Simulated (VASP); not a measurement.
All values below come from PBE GGA, VASP's PBE PAW potentials (set 64) (plane waves; VASP).

VASP input:

**KPOINTS**
```
k-points along high-symmetry lines
10
Line-mode
Reciprocal
  0.000000   0.000000   0.000000 ! GAMMA
  0.500000   0.000000   0.000000 ! M

  0.500000   0.000000   0.000000 ! M
  0.333333   0.333333   0.000000 ! K

  0.333333   0.333333   0.000000 ! K
  0.000000   0.000000   0.000000 ! GAMMA

  0.000000   0.000000   0.000000 ! GAMMA
  0.000000   0.000000   0.500000 ! A

  0.000000   0.000000   0.500000 ! A
  0.500000   0.000000   0.500000 ! L

  0.500000   0.000000   0.500000 ! L
  0.333333   0.333333   0.500000 ! H

  0.333333   0.333333   0.500000 ! H
  0.000000   0.000000   0.500000 ! A

  0.500000   0.000000   0.500000 ! L
  0.500000   0.000000   0.000000 ! M

  0.333333   0.333333   0.500000 ! H
  0.333333   0.333333   0.000000 ! K
```

File POSCAR:
```
MoSe2
1
    3.3172455419     0.0000000000     0.0000000000
   -1.6586227710     2.8728185835    -0.0000000000
   -0.0000000000    -0.0000000000    23.4166274390
Mo Se
2 4
Direct
  0.6666670000   0.3333330000   0.1505737666
  0.3333330000   0.6666670000   0.8494262334
  0.3333330000   0.6666670000   0.2219529054
  0.6666670000   0.3333330000   0.7780470946
  0.6666670000   0.3333330000   0.9208073511
  0.3333330000   0.6666670000   0.0791926489
```

**INCAR**
```
# general
SYSTEM =MoSe2
PREC   =Accurate
ENCUT  =400   # plane-wave cut-off (eV)
LREAL  =.FALSE.
LASPH  =.TRUE.
ICHARG =11

# electronic loop
EDIFF  =1E-6   # SCF stop (eV)
NELM   =100
ALGO   =Normal   # blocked Davidson
LMAXMIX=4

# smearing
ISMEAR =0
SIGMA  =0.05   # width (eV)

# functional
GGA    =PE   # PBE

# output
LWAVE  =.FALSE.
LCHARG =.FALSE.
```

POTCAR, in this order: Mo_sv Se (PBE.64 set). Program: vasp_std. Read from the step before: CHGCAR.

Output

OUTCAR:
```
 ion  position               nearest neighbor table
   1  0.667  0.333  0.151-   3 2.54   3 2.54   3 2.54   6 2.54   6 2.54   6 2.54
   2  0.333  0.667  0.849-   4 2.54   4 2.54   4 2.54   5 2.54   5 2.54   5 2.54
   3  0.333  0.667  0.222-   1 2.54   1 2.54   1 2.54
   4  0.667  0.333  0.778-   2 2.54   2 2.54   2 2.54
   5  0.667  0.333  0.921-   2 2.54   2 2.54   2 2.54
   6  0.333  0.667  0.079-   1 2.54   1 2.54   1 2.54
  LATTYP: Found a hexagonal cell.
 ALAT       =     3.3172455419
 C/A-ratio  =     7.0590576257
 Subroutine PRICEL returns:
 Original cell was already a primitive cell.
 Subroutine GETGRP returns: Found 12 space group operations
The static configuration has the point symmetry D_3d.
The dynamic configuration has the point symmetry D_3d.
 Subroutine INISYM returns: Found 12 space group operations
   k-points           NKPTS =     90   k-points in BZ     NKDIM =     90   number of bands    NBANDS=     31
   number of dos      NEDOS =    301   number of ions     NIONS =      6
   total plane-waves  NPLWV =  92160
   dimension x,y,z NGX =    24 NGY =   24 NGZ =  160
   dimension x,y,z NGXF=    48 NGYF=   48 NGZF=  320
   ions per type =               2   4
   PREC   = accura    normal or accurate (medium, high low for compatibility)
   ISTART =      0    job   : 0-new  1-cont  2-samecut
   ICHARG =     11    charge: 1-file 2-atom 10-const
   ISPIN  =      1    spin polarized calculation?
   LNONCOLLINEAR =      F non collinear calculations
   LSORBIT =      F    spin-orbit coupling
   INIWAV =      1    electr: 0-lowe 1-rand  2-diag
   ENCUT  =  400.0 eV  29.40 Ry    5.42 a.u.   5.41  5.41 38.19*2*pi/ulx,y,z
   NELM   =    100;   NELMIN=  2; NELMDL= -5     # of ELM steps
   EDIFF  = 0.1E-05   stopping-criterion for ELM
   LREAL  =      F    real-space projection
   NLSPLINE    = F    spline interpolate recip. space projectors
   LMAXMIX     =    4 max onsite mixed and CHGCAR
   VOSKOWN=      0    Vosko Wilk Nusair interpolation
   EDIFFG = 0.1E-04   stopping-criterion for IOM
   NSW    =      0    number of steps for IOM
   NBLOCK =      1;   KBLOCK =      1    inner block; outer block
   IBRION =     -1    ionic relax: 0-MD 1-quasi-New 2-CG
...
```

OSZICAR:
```
       N       E                     dE             d eps       ncg     rms          rms(c)
DAV:   1     0.357992244634E+03    0.35799E+03   -0.25087E+04  7212   0.117E+03
DAV:   2    -0.157328264796E+02   -0.37373E+03   -0.36630E+03  7337   0.302E+02
DAV:   3    -0.384254005593E+02   -0.22693E+02   -0.22365E+02  6833   0.652E+01
DAV:   4    -0.391701242740E+02   -0.74472E+00   -0.74194E+00  7518   0.109E+01
DAV:   5    -0.391878002191E+02   -0.17676E-01   -0.17664E-01  7459   0.159E+00
DAV:   6    -0.391882907028E+02   -0.49048E-03   -0.49028E-03  7694   0.227E-01
DAV:   7    -0.391883044475E+02   -0.13745E-04   -0.13737E-04  7497   0.325E-02
DAV:   8    -0.391883049329E+02   -0.48541E-06   -0.48520E-06  5538   0.509E-03
   1 F= -.39188305E+02 E0= -.39188305E+02  d E =-.475758E-22
```

OUTCAR:
```
 val. band max:        0.8737178735   @ k =   0.3333   0.3333   0.5000

 cond. band min:       2.3141334172   @ k =   0.3333   0.3333   0.0000



 k-point     1 :       0.0000    0.0000    0.0000
  band No.  band energies     occupation
      1     -59.9818      2.00000
      2     -59.9818      2.00000
      3     -34.1290      2.00000
      4     -34.1286      2.00000
      5     -33.9667      2.00000
      6     -33.9667      2.00000
      7     -33.9667      2.00000
      8     -33.9667      2.00000
      9     -13.3325      2.00000
     10     -13.2862      2.00000
     11     -12.3492      2.00000
     12     -12.2782      2.00000
     13      -4.6638      2.00000
     14      -4.3942      2.00000
     15      -1.3291      2.00000
     16      -1.2659      2.00000
     17      -1.2659      2.00000
     18      -1.2637      2.00000
     19      -1.2637      2.00000
     20      -0.6310      2.00000
     21      -0.2932      2.00000
     22      -0.2931      2.00000
     23      -0.2868      2.00000
     24      -0.2867      2.00000
     25       0.4676      2.00000
     26       0.8418      2.00000
     27       3.6834      0.00000
     28       3.6879      0.00000
     29       3.6927      0.00000
     30       3.7057      0.00000
     31       3.9144      0.00000

 k-point     2 :       0.0556    0.0000    0.0000
  band No.  band energies     occupation
      1     -59.9812      2.00000
      2     -59.9812      2.00000
      3     -34.1275      2.00000
      4     -34.1271      2.00000
      5     -33.9743      2.00000
      6     -33.9741      2.00000
      7     -33.9686      2.00000
      8     -33.9685      2.00000
      9     -13.2911      2.00000
     10     -13.2449      2.00000
     11     -12.3261      2.00000
     12     -12.2559      2.00000
     13      -4.6121      2.00000
     14      -4.3426      2.00000
     15      -1.4243      2.00000
     16      -1.3778      2.00000
     17      -1.3748      2.00000
     18      -1.2243      2.00000
...
```

The density is held fixed in this step, so its total energy and stress have no physical meaning. The cell holds a wide vacuum, so values per volume refer to the whole cell.

The cell is a sheet with vacuum, built from a database entry that may be metastable or hypothetical.
